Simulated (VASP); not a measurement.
# CuF (P4/mmm) in VASP: further runs, part 2 of 2

VASP 6.6.1. Earlier steps stand in the parts before.

### Step 4. Relaxation of cell and atoms, r2SCAN

INCAR

```
SYSTEM = CuF
ALGO = Normal
EDIFF = 1E-7
EDIFFG = -0.02
ENCUT = 600
IBRION = 2
ISIF = 3
ISMEAR = 0
LASPH = .True.
LCHARG = .False.
LMIXTAU = .True.
LREAL = .False.
LWAVE = .False.
METAGGA = R2SCAN
NELM = 60
NSW = 40
PREC = Accurate
SIGMA = 0.05
```

KPOINTS

```
k-points
0
Gamma
  11 11 8
  0 0 0
```

POSCAR

```
CuF
1.0
    2.4710065500      0.0000000000      0.0000000000
    0.0000000000      2.4710065500      0.0000000000
    0.0000000000      0.0000000000      3.4165013900
Cu F
1 1
Direct
    0.0000000000      0.0000000000      0.0000000000
    0.5000000000      0.5000000000      0.5000000000
```

Potentials or basis: VASP PAW PBE potentials, release 64 (Cu, F).

Command:

```console
> cat potpaw_PBE.64/Cu/POTCAR potpaw_PBE.64/F/POTCAR > POTCAR
> mpirun -np 1 vasp_std > vasp.out
```

OUTCAR:

```text
SYSTEM = CuF
   EDIFF = 1E-7
   EDIFFG = -0.02
   ENCUT = 600
   IBRION = 2
   ISIF = 3
   ISMEAR = 0
   LASPH = .True.
   LREAL = .False.
   METAGGA = R2SCAN
   NELM = 60
   NSW = 40
   PREC = Accurate

 ion  position               nearest neighbor table
   1  0.000  0.000  0.000-
   2  0.500  0.500  0.500-

  LATTYP: Found a simple tetragonal cell.
 ALAT       =     2.4710065500
 C/A-ratio  =     1.3826355054

  Lattice vectors:

 A1 = (   2.4710065500,   0.0000000000,   0.0000000000)
 A2 = (   0.0000000000,   2.4710065500,   0.0000000000)
 A3 = (   0.0000000000,   0.0000000000,   3.4165013900)

Analysis of symmetry for initial positions (statically):
=====================================================================
 Subroutine PRICEL returns:
 Original cell was already a primitive cell.
[... 370 lines left out ...]
 fundamental gap:      0.2263446756
 Fermi energy:         4.8706665330

 k-point     1 :       0.0000    0.0000    0.0000
  band No.  band energies     occupation
      1     -20.7792      2.00000
      2      -0.0320      2.00000
      3       0.0157      2.00000
      4       0.0157      2.00000
      5       2.9658      2.00000
      6       2.9771      2.00000
      7       3.3619      2.00000
      8       4.4734      2.00000
      9       4.4734      2.00000
     10       4.4810      2.00000
     11      20.8102      0.00000
     12      20.9364      0.00000
     13      22.6927      0.00000
[... 354 lines left out ...]
  band No.  band energies     occupation
      1     -20.6175      2.00000
      2      -1.3418      2.00000
      3      -0.5010      2.00000
      4       0.0086      2.00000
      5       3.1671      2.00000
      6       3.5134      2.00000
      7       4.2542      2.00000
      8       4.4004      2.00000
      9       4.5941      2.00000
     10       5.5559      0.00000
     11      17.4433      0.00000
     12      19.1054      0.00000
     13      22.9476      0.00000

 [... further k-points ...]
[... 5 lines left out ...]
  --------------------------------------------------------------------------------------
  -------------------------------------------------------------------------------------
  Total       -0.0147979     -0.0147979      0.0054329      0.0000000      0.0000000      0.0000000
  in kB       -1.1546912     -1.1546912      0.4239321      0.0000000      0.0000000      0.0000000
  external PRESSURE =      -0.6284835 kB  Pullay stress =       0.0000000 kB
[... 17 lines left out ...]
  FREE ENERGIE OF THE ION-ELECTRON SYSTEM (eV)
  ---------------------------------------------------
  free  energy   TOTEN  =       -15.7512700665 eV

  energy  without entropy=      -15.7493825131  energy(sigma->0) =      -15.75032629

 reached required accuracy - stopping structural energy minimisation
```

OSZICAR:

```text
N       E                     dE             d eps       ncg     rms          rms(c)
DAV:   1     0.126286891106E+03    0.12629E+03   -0.10817E+04  2863   0.250E+03
[... 142 lines left out ...]
DAV:   4    -0.157513125127E+02    0.25371E-03   -0.43537E-04  3327   0.632E-01    0.489E-02
DAV:   5    -0.157512690596E+02    0.43453E-04   -0.61859E-05  3774   0.117E-01    0.117E-02
DAV:   6    -0.157512655956E+02    0.34640E-05   -0.13172E-05  3681   0.717E-02    0.577E-03
DAV:   7    -0.157512681601E+02   -0.25645E-05   -0.10117E-05  3395   0.569E-02    0.310E-03
DAV:   8    -0.157512699428E+02   -0.17827E-05   -0.38105E-06  3572   0.402E-02    0.273E-03
DAV:   9    -0.157512701156E+02   -0.17278E-06   -0.55770E-07  4006   0.162E-02    0.541E-04
DAV:  10    -0.157512700665E+02    0.49157E-07   -0.44192E-08  1410   0.332E-03
  11 F= -.15751270E+02 E0= -.15750326E+02  d E =-.333234E-03
```

CONTCAR:

```text
CuF
   1.00000000000000
     2.7330342211694312   -0.0000000000000000    0.0000000000000000
     0.0000000000000000    2.7330342211694312   -0.0000000000000000
    -0.0000000000000000   -0.0000000000000000    2.7488745116254343
  Cu              F
     1     1
Direct
     0.0000000000000000    0.0000000000000000    0.0000000000000000
     0.5000000000000000    0.5000000000000000    0.5000000000000000

  0.00000000E+00  0.00000000E+00  0.00000000E+00
  0.00000000E+00  0.00000000E+00  0.00000000E+00
```

Wall time 9.9 min (1 thread of Intel Xeon Platinum 8559C (Emerald Rapids), shared host); peak memory 0.17 GiB.

Results:

```yaml
Free_energy: -15.7513 eV
Relaxed_volume: 10.27 Å³/atom
Relaxed_cell: a = 2.733 Å, b = 2.733 Å, c = 2.749 Å, α = 90.00°, β = 90.00°, γ = 90.00°
Space_group_after_relaxing_to_0.05_Å: Pm-3m (No. 221)
Energy_gained_by_relaxing: 129.3 meV/atom
Ionic_steps: 11
Pressure_after_relaxing: -0.1 GPa
Band_gap_on_the_k_mesh: none (metal or under the smearing width)
```

Stress tensor (GPa, compression positive):
```
-0.12  0.00  0.00
 0.00 -0.12  0.00
 0.00  0.00  0.04
```

The path:
```
step  energy change (eV)  largest force (eV/Å)  pressure (GPa)  volume (Å³)
   1              0.0000                0.0000           -2.15        20.86
   2             -0.1464                0.0000            0.42        20.39
   3             -0.2080                0.0000            3.82        19.91
   4             -0.1901                0.0000           13.45        18.74
   5             -0.2391                0.0000            1.75        20.20
   6             -0.2407                0.0000            3.34        19.98
   7             -0.2522                0.0000            1.68        20.22
   8             -0.2581                0.0000           -0.11        20.53
   9             -0.2584                0.0000           -0.53        20.61
  10             -0.2584                0.0000           -0.61        20.62
  11             -0.2587                0.0000           -0.06        20.53
```

Final structure:
```
Cu F
1.0
     2.73303    0.00000    0.00000
     0.00000    2.73303    0.00000
     0.00000    0.00000    2.74887
Cu F
1 1
Cartesian
  0.0000 0.0000 0.0000
  1.3665 1.3665 1.3744
```

Caveat: the PAW data sets were made with another functional, which shifts forces and pressure a little; the run has no spin polarisation; semilocal functionals often make such compounds metallic where correlation or magnetic order opens a gap, which also shifts bond lengths. With open d or f shells a metallic result of r2SCAN can be an artefact of self-interaction; +U or a hybrid may open a gap.

### Step 5. Relaxation of cell and atoms, SCAN

INCAR

```
SYSTEM = CuF
PREC = Accurate
ENCUT = 600
EDIFF = 1E-7
ISMEAR = 0
SIGMA = 0.05
LREAL = .FALSE.
LASPH = .TRUE.
NELM = 60
ALGO = Normal
ISIF = 3
LWAVE = .FALSE.
LCHARG = .FALSE.
METAGGA = SCAN
LMIXTAU = .TRUE.
IBRION = 2
NSW = 60
EDIFFG = -0.02
```

KPOINTS

```
regular mesh
0
G
  11 11 8
  0 0 0
```

POSCAR is that of step 4.

Potentials or basis: VASP PAW PBE potentials, release 64 (Cu, F).

Command:

```console
> cat potpaw_PBE.64/Cu/POTCAR potpaw_PBE.64/F/POTCAR > POTCAR
> mpirun -np 1 vasp_std > vasp.out
```

OUTCAR:

```text
SYSTEM = CuF
   PREC = Accurate
   ENCUT = 600
   EDIFF = 1E-7
   ISMEAR = 0
   LREAL = .FALSE.
   LASPH = .TRUE.
   NELM = 60
   ISIF = 3
   METAGGA = SCAN
   IBRION = 2
   NSW = 60
   EDIFFG = -0.02

 ion  position               nearest neighbor table
   1  0.000  0.000  0.000-
   2  0.500  0.500  0.500-

  LATTYP: Found a simple tetragonal cell.
 ALAT       =     2.4710065500
 C/A-ratio  =     1.3826355054

  Lattice vectors:

 A1 = (   2.4710065500,   0.0000000000,   0.0000000000)
 A2 = (   0.0000000000,   2.4710065500,   0.0000000000)
 A3 = (   0.0000000000,   0.0000000000,   3.4165013900)

Analysis of symmetry for initial positions (statically):
=====================================================================
 Subroutine PRICEL returns:
 Original cell was already a primitive cell.

 Routine SETGRP: Setting up the symmetry group for a
 simple tetragonal supercell.

 Subroutine GETGRP returns: Found 16 space group operations
 (whereof 16 operations were pure point group operations)
 out of a pool of 16 trial point group operations.

The static configuration has the point symmetry D_4h.

Analysis of symmetry for dynamics (positions and initial velocities):
=====================================================================
 Subroutine PRICEL returns:
 Original cell was already a primitive cell.

 Routine SETGRP: Setting up the symmetry group for a
 simple tetragonal supercell.

 Subroutine GETGRP returns: Found 16 space group operations
 (whereof 16 operations were pure point group operations)
 out of a pool of 16 trial point group operations.

The dynamic configuration has the point symmetry D_4h.

 Subroutine INISYM returns: Found 16 space group operations
 (whereof 16 operations are pure point group operations),
 and found     1 'primitive' translations

[... 142 lines left out ...]
  ---------------------------------------------------
  free energy    TOTEN  =       -20.15147350 eV

  energy without entropy =      -20.15030593  energy(sigma->0) =      -20.15088971

------------------------ aborting loop because EDIFF is reached ----------------------------------------

  FORCE on cell =-STRESS in cart. coord.  units (eV):
  Direction    XX          YY          ZZ          XY          YZ          ZX
  --------------------------------------------------------------------------------------
  -------------------------------------------------------------------------------------
  Total        0.6390448      0.6390448     -2.5717245      0.0000000      0.0000000      0.0000000
  in kB       49.0808993     49.0808993   -197.5175251      0.0000000      0.0000000      0.0000000
  external PRESSURE =     -33.1185755 kB  Pullay stress =       0.0000000 kB
[... 89 lines left out ...]
  FREE ENERGIE OF THE ION-ELECTRON SYSTEM (eV)
  ---------------------------------------------------
  free  energy   TOTEN  =       -20.3414245343 eV

  energy  without entropy=      -20.3405251753  energy(sigma->0) =      -20.34097485

[... ionic steps 4 to 7 ...]

--------------------------------------- Ionic step        8  -------------------------------------------

 number of electron      17.9999988 magnetization

------------------------ aborting loop because EDIFF is reached ----------------------------------------
[... 67 lines left out ...]
--------------------------------------- Ionic step       10  -------------------------------------------

 number of electron      17.9999973 magnetization

 Free energy of the ion-electron system (eV)
  ---------------------------------------------------
  ext. energy  EPLUGINS =         0.00000000
  ---------------------------------------------------
  free energy    TOTEN  =       -20.40149611 eV

  energy without entropy =      -20.39962353  energy(sigma->0) =      -20.40055982

 E-fermi :   4.9407     XC(G=0): -12.5013

 val. band max:        4.9374611272   @ k =   0.4545   0.4545   0.5000
 cond. band min:       5.1175312176   @ k =   0.0909   0.0909   0.1250
 fundamental gap:      0.1800700904
 Fermi energy:         4.9407450180

 k-point     1 :       0.0000    0.0000    0.0000
  band No.  band energies     occupation
      1     -20.8445      2.00000
      2      -0.0277      2.00000
      3       0.0689      2.00000
      4       0.0689      2.00000
      5       2.9911      2.00000
      6       3.0125      2.00000
      7       3.3477      2.00000
      8       4.5118      2.00000
      9       4.5118      2.00000
     10       4.5237      2.00000
     11      20.8477      0.00000
     12      21.1069      0.00000
     13      22.6399      0.00000
[... 354 lines left out ...]
  band No.  band energies     occupation
      1     -20.6800      2.00000
      2      -1.3286      2.00000
      3      -0.4929      2.00000
      4       0.0609      2.00000
      5       3.2030      2.00000
      6       3.5594      2.00000
      7       4.2847      2.00000
      8       4.4399      2.00000
      9       4.6360      2.00000
     10       5.5729      0.00000
     11      17.5462      0.00000
     12      19.1244      0.00000
     13      23.6033      0.00000

 [... further k-points ...]
[... 5 lines left out ...]
  --------------------------------------------------------------------------------------
  -------------------------------------------------------------------------------------
  Total       -0.0030554     -0.0030554      0.0013758      0.0000000     -0.0000000      0.0000000
  in kB       -0.2407067     -0.2407067      0.1083834      0.0000000     -0.0000000      0.0000000
  external PRESSURE =      -0.1243433 kB  Pullay stress =       0.0000000 kB
[... 17 lines left out ...]
  FREE ENERGIE OF THE ION-ELECTRON SYSTEM (eV)
  ---------------------------------------------------
  free  energy   TOTEN  =       -20.4014961125 eV

  energy  without entropy=      -20.3996235345  energy(sigma->0) =      -20.40055982

 reached required accuracy - stopping structural energy minimisation
```

OSZICAR:

```text
N       E                     dE             d eps       ncg     rms          rms(c)
DAV:   1     0.121613257041E+03    0.12161E+03   -0.10806E+04  2863   0.249E+03
DAV:   2    -0.147744578128E+02   -0.13639E+03   -0.12497E+03  2843   0.389E+02
DAV:   3    -0.252531471596E+02   -0.10479E+02   -0.10104E+02  3306   0.120E+02
DAV:   4    -0.254061705384E+02   -0.15302E+00   -0.15293E+00  2986   0.138E+01
[... 147 lines left out ...]
DAV:   9    -0.204014953384E+02    0.25306E-05   -0.10009E-05  3998   0.815E-02    0.458E-03
DAV:  10    -0.204014960198E+02   -0.68141E-06   -0.95841E-07  3226   0.239E-02    0.117E-03
DAV:  11    -0.204014958573E+02    0.16250E-06   -0.60414E-08  1995   0.900E-03    0.776E-04
DAV:  12    -0.204014960708E+02   -0.21347E-06   -0.27313E-08  1415   0.574E-03    0.102E-04
DAV:  13    -0.204014961125E+02   -0.41729E-07   -0.11246E-08  1400   0.162E-03
  10 F= -.20401496E+02 E0= -.20400560E+02  d E =-.274994E-02
```

CONTCAR:

```text
CuF
   1.00000000000000
     2.7187310488691518    0.0000000000000000    0.0000000000000000
     0.0000000000000000    2.7187310488691518    0.0000000000000000
     0.0000000000000000    0.0000000000000000    2.7514476826778651
  Cu              F
     1     1
Direct
     0.0000000000000000    0.0000000000000000    0.0000000000000000
     0.5000000000000000    0.5000000000000000    0.5000000000000000

  0.00000000E+00  0.00000000E+00  0.00000000E+00
  0.00000000E+00  0.00000000E+00  0.00000000E+00
```

Run time: 9.7 min. Hardware: 1 thread of Intel Xeon Platinum 8559C (Emerald Rapids), shared host; peak memory 0.17 GiB.

Results:

```
Free energy                            : -20.4015 eV
Relaxed volume                         : 10.17 Å³/atom
Relaxed cell                           : a = 2.719 Å, b = 2.719 Å, c = 2.751 Å, α = 90.00°, β = 90.00°, γ = 90.00°
Space group after relaxing (to 0.05 Å) : Pm-3m (No. 221)
Energy gained by relaxing              : 125.0 meV/atom
Ionic steps                            : 10
Pressure after relaxing                : 0.0 GPa
Band gap on the k mesh                 : none (metal or under the smearing width)
```

The path:
| step | energy change (eV) | largest force (eV/Å) | pressure (GPa) | volume (Å³) |
| --- | --- | --- | --- | --- |
| 1 | 0.0000 | 0.0000 | -3.31 | 20.86 |
| 2 | -0.1375 | 0.0000 | 0.58 | 20.17 |
| 3 | -0.1900 | 0.0000 | 5.48 | 19.54 |
| 4 | -0.1240 | 0.0000 | 19.58 | 18.11 |
| 5 | -0.1910 | 0.0000 | 9.94 | 19.07 |
| 6 | -0.2470 | 0.0000 | -1.54 | 20.68 |
| 7 | -0.2472 | 0.0000 | -0.57 | 20.52 |
| 8 | -0.2473 | 0.0000 | -0.76 | 20.55 |
| 9 | -0.2482 | 0.0000 | -0.79 | 20.50 |
| 10 | -0.2500 | 0.0000 | -0.01 | 20.34 |

Final structure:
```yaml
crystal:
  lattice:
    - [2.71873, 0.00000, 0.00000]
    - [0.00000, 2.71873, 0.00000]
    - [0.00000, 0.00000, 2.75145]
  atoms:
    - { symbol: Cu, position: [0.00000, 0.00000, 0.00000] }
    - { symbol: F, position: [0.50000, 0.50000, 0.50000] }
```

Caveat: the PAW data sets were made with another functional, which shifts forces and pressure a little; the run has no spin polarisation; semilocal functionals often make such compounds metallic where correlation or magnetic order opens a gap, which also shifts bond lengths.

### Step 6. Relaxation of cell and atoms, r2SCAN+D4

INCAR

```
ALGO = Normal
EDIFF = 1E-7
EDIFFG = -0.01
ENCUT = 600
IBRION = 2
ISIF = 3
ISMEAR = 0
IVDW = 13
LASPH = T
LCHARG = F
LMIXTAU = T
LREAL = F
LWAVE = F
METAGGA = R2SCAN
NELM = 60
NSW = 60
PREC = Accurate
SIGMA = 0.05
VDW_A1 = 0.51559235
VDW_A2 = 5.77342911
VDW_S6 = 1.0
VDW_S8 = 0.6018749
```

KPOINTS

```
k-points
0
Gamma
  11 11 8
```

POSCAR is that of step 5.

Potentials or basis: VASP PAW PBE potentials, release 64 (Cu, F).

Command:

```console
> cat potpaw_PBE.64/Cu/POTCAR potpaw_PBE.64/F/POTCAR > POTCAR
> mpirun -np 1 vasp_std > vasp.out
```

It took 10 min on 1 thread of Intel Xeon Platinum 8559C (Emerald Rapids), shared host; peak memory 0.17 GiB.

Results (log left out):

| Quantity | Value |
| --- | --- |
| Free energy | -15.9582 eV |
| Relaxed volume | 10.17 Å³/atom |
| Relaxed cell | a = 2.721 Å, b = 2.721 Å, c = 2.748 Å, α = 90.00°, β = 90.00°, γ = 90.00° |
| Space group after relaxing (to 0.05 Å) | Pm-3m (No. 221) |
| Energy gained by relaxing | 130.3 meV/atom |
| Ionic steps | 11 |
| Pressure after relaxing | -0.1 GPa |
| Band gap on the k mesh | none (metal or under the smearing width) |
| Dispersion energy per atom | -0.104 eV |

Stress tensor (GPa, compression positive):
```
-0.02  0.00  0.00
 0.00 -0.02  0.00
 0.00  0.00 -0.12
```

Step by step:
```tsv
step	energy change (eV)	largest force (eV/Å)	pressure (GPa)	volume (Å³)
1	0.0000	0.0000	-3.28	20.86
2	-0.1494	0.0000	0.57	20.18
3	-0.2004	0.0000	4.63	19.62
4	-0.1695	0.0000	15.85	18.36
5	-0.2077	0.0000	8.86	19.09
6	-0.2553	0.0000	-1.57	20.63
7	-0.2555	0.0000	-1.01	20.53
8	-0.2580	0.0000	-0.71	20.48
9	-0.2602	0.0000	-0.28	20.39
10	-0.2581	0.0000	0.78	20.20
11	-0.2606	0.0000	-0.05	20.34
```

Final structure:
```
Cu F
1.0
     2.72072    0.00000    0.00000
     0.00000    2.72072    0.00000
     0.00000    0.00000    2.74842
Cu F
1 1
Direct
  0.00000 0.00000 0.00000
  0.50000 0.50000 0.50000
```

Levels at points of the mesh, in eV from the Fermi level:
| k point | band 5 | band 6 | band 7 | band 8 | band 9 | band 10 | band 11 | band 12 | band 13 |
| --- | --- | --- | --- | --- | --- | --- | --- | --- | --- |
| (0.00, 0.00, 0.00) | -1.94 | -1.92 | -1.50 | -0.40 | -0.40 | -0.39 | 15.94 | 16.16 | 17.83 |
| (0.00, 0.00, 0.50) | -1.72 | -0.47 | -0.35 | -0.21 | -0.21 | 4.79 | 5.26 | 17.65 | 17.65 |

Caveat: the PAW data sets were made with another functional, which shifts forces and pressure a little; the run has no spin polarisation; semilocal functionals often make such compounds metallic where correlation or magnetic order opens a gap, which also shifts bond lengths; pairwise dispersion overbinds metals, which lowers pressure and volume.

### Step 7. For comparison

An earlier run on the cell as given: functional PBE; potentials or basis VASP PAW PBE potentials, release 64 (Cu, F); cutoff 520 eV; k mesh 11 × 11 × 8; occupations fermi-dirac, width 0.05 eV; no spin polarisation.

* Pressure: 4.3 GPa
* Band gap on the k mesh: none (metal or under the smearing width)

### Step 8. The runs side by side

| task | level | cell | cutoff (eV) | smearing | gap on the mesh (eV) | pressure (GPa) | relaxed volume (Å³/atom) |
| --- | --- | --- | --- | --- | --- | --- | --- |
| relaxation of cell and atoms | PBE | relaxed | 600 | gaussian 0.05 eV | none | -0.1 | 10.86 |
| relaxation of cell and atoms | r2SCAN | relaxed | 600 | gaussian 0.05 eV | none | -0.1 | 10.27 |
| relaxation of cell and atoms | SCAN | relaxed | 600 | gaussian 0.05 eV | none | 0.0 | 10.17 |
| relaxation of cell and atoms | r2SCAN+D4 | relaxed | 600 | gaussian 0.05 eV | none | -0.1 | 10.17 |
| single point | PBE | as given | 520 | fermi-dirac 0.05 eV | none | 4.3 | - |

Alike in all rows: potentials or basis VASP PAW PBE potentials, release 64 (Cu, F); no spin polarisation; k mesh 11 × 11 × 8.

Caveats: the run has no spin polarisation; semilocal functionals often make such compounds metallic where correlation or magnetic order opens a gap, which also shifts bond lengths; the PAW data sets were made with another functional, which shifts forces and pressure a little (some runs); pairwise dispersion overbinds metals, which lowers pressure and volume (some runs).

Absolute energies hang on the potentials; compare differences alone.
